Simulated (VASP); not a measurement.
Input:

```yaml
crystal:
  lattice:
    - [0.00000, 3.21039, 3.21039]
    - [3.21039, 0.00000, 3.21039]
    - [3.21039, 3.21039, 0.00000]
  atoms:
    - { symbol: Sn, position: [0.00000, 0.00000, 0.00000] }
    - { symbol: Sn, position: [0.25000, 0.25000, 0.25000] }
```

Method: AM05 GGA, VASP's PBE PAW potentials (set 64) (plane waves; VASP). Numerical set-up: 520 eV cut-off, 10×10×10 Γ-centred mesh, first-order Methfessel-Paxton smearing of 0.10 eV, potentials Sn_d.

### Question
Give the stress tensor in GPa (positive for a compressed cell).

### Answer

```
2.86  0.00  0.00
0.00  2.86  0.00
0.00  0.00  2.86
```
The pressure is its mean diagonal, 2.86 GPa.

The compound is Sn in the diamond structure, grey tin, stable below 13 °C. This cell is one point of a volume scan, at 0.94 of the reference volume.
